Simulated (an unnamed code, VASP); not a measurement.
# Cross-check of GaN between VASP and the unnamed code, part 2 of 2

Aim: how closely do two programs agree when they are given the same cell, functional and k mesh? The structure shown is the end of the unnamed-code relaxation below.

VASP 6.6.1 and the unnamed code.

So far. Step 3 (VASP: single point, PBEsol, pair 1): The run ends at a pressure of 0.17 GPa.

## 6. VASP: single point, PBEsol, pair 2

Level of this step: PBEsol; plane waves and PAW (Ga_d, N) (VASP).

The same cell, functional, mesh and smearing now go to VASP, with its own data sets.

INCAR reads:

```
SYSTEM = GaN
PREC = Accurate
ENCUT = 600
EDIFF = 1E-06
NELM = 120
ISMEAR = -1
SIGMA = 0.02
LREAL = .FALSE.
ALGO = Normal
GGA = PS
NBANDS = 24
LORBIT = 11
LWAVE = .FALSE.
LCHARG = .FALSE.
ISIF = 2
LASPH = .TRUE.
GGA_COMPAT = .FALSE.
EFERMI = MIDGAP
KPAR = 2
```

POSCAR reads:

```
GaN
1.0
    2.9542302900      0.0000000000      0.0000000000
    0.0000000000      2.9542302900      0.0000000000
    0.0000000000      0.0000000000      4.2605748261
Ga N
2 2
Direct
    0.0000000000      0.0000000000      0.0000000000
    0.5000000000      0.5000000000      0.5000000000
    0.0000000000      0.0000000000      0.5000000000
    0.5000000000      0.5000000000      0.0000000000
```

KPOINTS reads:

```
Automatic mesh
0
Gamma
9 9 7
0 0 0
```

PAW data sets: Ga_d and N (PBE family, release 64).

Started as:

```
> mpirun -np 2 vasp_std
```

Numbers of over 12 decimals in the logs are rounded to 6 here.

Log:

```text
[banner, memory and clock lines left out]
running    2 mpi-ranks, on    1 nodes
[...]
[... a notice as in an earlier step ...]

 LDA part: xc-table for (Slater+PW92), standard interpolation
 POSCAR, INCAR and KPOINTS ok, starting setup
[...]
entering main loop
       N       E                     dE             d eps       ncg     rms          rms(c)
DAV:   1     0.250901014999E+03    0.25090E+03   -0.19839E+04  3352   0.316E+03
DAV:   2     0.900323298232E+00   -0.25000E+03   -0.24042E+03  3160   0.513E+02
DAV:   3    -0.268994753106E+02   -0.27800E+02   -0.27512E+02  3256   0.140E+02
DAV:   4    -0.277870634084E+02   -0.88759E+00   -0.88500E+00  3840   0.270E+01
[...]
DAV:  11    -0.245131807502E+02    0.73137E-05   -0.21041E-04  4600   0.320E-01    0.135E-02
DAV:  12    -0.245131797599E+02    0.99028E-06   -0.26454E-05  4616   0.104E-01    0.625E-03
DAV:  13    -0.245131805679E+02   -0.80807E-06   -0.41219E-06  3488   0.160E-02
   1 F= -.24513181E+02 E0= -.24513181E+02  d E =-.107634E-09
```

Parts of OUTCAR (step 6):

```text
  Total        0.9612350      0.9612350      0.0562583      0.0000000     -0.0000000      0.0000000
  in kB       41.4174411     41.4174411      2.4240426      0.0000000     -0.0000000      0.0000000
  external PRESSURE =      28.4196416 kB  Pullay stress =       0.0000000 kB

 POSITION                                       TOTAL-FORCE (eV/Angst)
 -----------------------------------------------------------------------------------
      0.00000      0.00000      0.00000         0.000000     -0.000000     -0.000000
      1.47712      1.47712      2.13029         0.000000     -0.000000      0.000000
      0.00000      0.00000      2.13029         0.000000      0.000000     -0.000000
      1.47712      1.47712      0.00000        -0.000000      0.000000     -0.000000
 -----------------------------------------------------------------------------------
    total drift:                                0.000000      0.000000     -0.000000

  FREE ENERGIE OF THE ION-ELECTRON SYSTEM (eV)
  ---------------------------------------------------
  free  energy   TOTEN  =       -24.5131805679 eV

  energy  without entropy=      -24.5131805678  energy(sigma->0) =      -24.51318057

[... 1 part as in an earlier step ...]

[... 2 further parts left out ...]
[key lines of the parts left out:]
E-fermi :   8.3656
```

The run ends at a pressure of 2.84 GPa.

## 7. Side by side

Both answers:

| quantity | unnamed code | VASP | difference |
| --- | --- | --- | --- |
| pressure (GPa) | 2.66 | 2.84 | -0.18 |
| gap on the k mesh (eV) | 0.741 | 0.732 | +0.010 |

A gap on the mesh is an upper bound, since the band edges may lie between its points.

## 8. The unnamed code: relaxation, PBEsol

This run makes the geometry at which the two programs are then compared. The cell compared in this pair holds 37.98 Å³, against 37.18 Å³ for the pair before.

The structure compared here is the end of the unnamed-code relaxation.

input.yaml reads:

```yaml
crystal:
  lattice:
    - [3.01391171, 0.0, 0.0]
    - [0.0, 3.01391171, 0.0]
    - [0.0, 0.0, 4.194793316]
  atoms:
    - { symbol: Ga, position: [0.0, 0.0, 0.0] }
    - { symbol: Ga, position: [0.5, 0.5, 0.5] }
    - { symbol: "N", position: [0.0, 0.0, 0.5] }
    - { symbol: "N", position: [0.5, 0.5, 0.0] }
kpoints:
  mp_grid: { grid: [9, 9, 7] }
scf:
  occupations: { method: fermi_dirac, width: 0.02 }
hamiltonian:
  xc: pbesol
  pseudopotentials: { kind: paw, paw: { folder: soft_1 }, xc_functional: pbe }
basis:
  ecutwfc: 600
output:
  forces: true
  stress: true
relax:
  f_tol: 0.005
  max_steps: 70
  cell: { stress_tol: 0.02, p_target: 0, fix: [a, b, alpha, beta, gamma] }
```

Started as:

```
> dft run input.yaml --threads 8 --pin off --max-ram 18432MiB --backend cpu --events-out ev --progress --plain --runs-dir out
```

Log:

```text
[...]
Crystal: 4 atoms, lattice volume = 38.104 Å³
Basis set: ecut = 600 eV, 1265 PW (Γ), exchange–correlation on 50×50×72 points (8 copies of the dense FFT grid, shifted against one another)
Bands: 22, of which v1, the nominal top of the filled ones, is band 18 counted from 1 (17 counted from 0)
Symmetry: 32 space group operations
[...]
k-points: 60 of 567
[...]
0.000000       0.000000       0.014375
  P = ⅓ Tr σ = -2.2808 GPa (-22.808 kbar)
--- Relaxed structure (3 steps of the walk, 3 accepted, 1 SCFs on fresh bases) ---
[...]
cell:  # Å, volume = 37.9809 Å³
    - [3.01391171, 0, 0.0]
    - [0, 3.01391171, 0.0]
    - [0.0, 0.0, 4.181236]
  atoms:
    - { symbol: Ga, position: [0, 0, 0] }
    - { symbol: Ga, position: [0.5, 0.5, 0.5] }
    - { symbol: N, position: [0, 0, 0.5] }
    - { symbol: N, position: [0.5, 0.5, 0] }
[key lines of the parts left out:]
SCF converged after 7 iterations
Free energy (F): -8243.987884 eV
Fermi energy:    13.124713 eV
```

Together with a second run for the bands (not shown), it took 4.3 s on 8 threads of Arm Neoverse V1, shared host.

## 9. VASP: single point, PBEsol, pair 3

The same cell, functional, mesh and smearing now go to VASP, with its own data sets.

INCAR is that of step 6.

POSCAR reads:

```
GaN
1.0
    3.0139117100      0.0000000000      0.0000000000
    0.0000000000      3.0139117100      0.0000000000
    0.0000000000      0.0000000000      4.1812363551
Ga N
2 2
Direct
    0.0000000000      0.0000000000      0.0000000000
    0.5000000000      0.5000000000      0.5000000000
    0.0000000000      0.0000000000      0.5000000000
    0.5000000000      0.5000000000      0.0000000000
```

KPOINTS is that of step 6.

Started as:

```
> mpirun -np 2 vasp_std
```

Log:

```text
[... set-up lines as in an earlier step ...]
 entering main loop
       N       E                     dE             d eps       ncg     rms          rms(c)
DAV:   1     0.256643266587E+03    0.25664E+03   -0.19814E+04  3368   0.315E+03
DAV:   2     0.214749246313E+01   -0.25450E+03   -0.24369E+03  3144   0.526E+02
DAV:   3    -0.268325369954E+02   -0.28980E+02   -0.28692E+02  3360   0.143E+02
DAV:   4    -0.277369336237E+02   -0.90440E+00   -0.90192E+00  3720   0.275E+01
[...]
DAV:  11    -0.245166024127E+02    0.94720E-05   -0.21013E-04  4752   0.313E-01    0.101E-02
DAV:  12    -0.245166033281E+02   -0.91542E-06   -0.19795E-05  3936   0.549E-02    0.559E-03
DAV:  13    -0.245166033965E+02   -0.68382E-07   -0.33060E-06  3424   0.275E-02
   1 F= -.24516603E+02 E0= -.24516603E+02  d E =-.404469E-06
```

From OUTCAR (step 9):

```text
  Total       -0.7653786     -0.7653786      0.0351376      0.0000000      0.0000000      0.0000000
  in kB      -32.2865111    -32.2865111      1.4822343      0.0000000      0.0000000      0.0000000
  external PRESSURE =     -21.0302626 kB  Pullay stress =       0.0000000 kB

 POSITION                                       TOTAL-FORCE (eV/Angst)
 -----------------------------------------------------------------------------------
      0.00000      0.00000      0.00000         0.000000      0.000000      0.000000
      1.50696      1.50696      2.09062        -0.000000      0.000000     -0.000000
      0.00000      0.00000      2.09062         0.000000      0.000000      0.000000
      1.50696      1.50696      0.00000        -0.000000     -0.000000      0.000000
 -----------------------------------------------------------------------------------
    total drift:                                0.000000      0.000000     -0.000000

  FREE ENERGIE OF THE ION-ELECTRON SYSTEM (eV)
  ---------------------------------------------------
  free  energy   TOTEN  =       -24.5166033965 eV

  energy  without entropy=      -24.5166029920  energy(sigma->0) =      -24.51660319

[... 1 part as in an earlier step ...]

[... 2 further parts left out ...]
[key lines of the parts left out:]
E-fermi :   7.8853
```

The run ends at a pressure of -2.10 GPa.

## 10. Comparison

The two programs side by side:

| quantity | unnamed code | VASP | difference |
| --- | --- | --- | --- |
| pressure (GPa) | -2.28 | -2.10 | -0.18 |
| gap on the k mesh (eV) | 0.373 | 0.361 | +0.012 |

A gap on the mesh is an upper bound, since the band edges may lie between its points.

## 11. Outcome

```
difference in gap on the k mesh (single point, PBEsol, pair 1) : 0.011 eV
difference in gap on the k mesh (single point, PBEsol, pair 2) : 0.0095 eV
difference in gap on the k mesh (single point, PBEsol, pair 3) : 0.012 eV
```

**Reading.** The difference in gap on the k mesh is 0.012 eV (single point, PBEsol, pair 3), within the 0.08 eV picked in this series as the mark of a large difference. 3 further pairs of this series are not shown here. How closely two codes agree says nothing of how well the functional describes the real material.

[Lines on the potential files, build, host, timing and source positions are cut from VASP's logs without a mark.]

[Logs are printed without paths, hosts, clocks, repeated set-up lines and the standing remarks that a program may print on its own settings, such as how far it seeks lower states.]

[Hosts, paths, dates, database ids (printed as entryN), source tags and the programs' standing remarks are cut or masked in the printed files.]

[VASP runs that did not converge can be left out without a line of their own.]
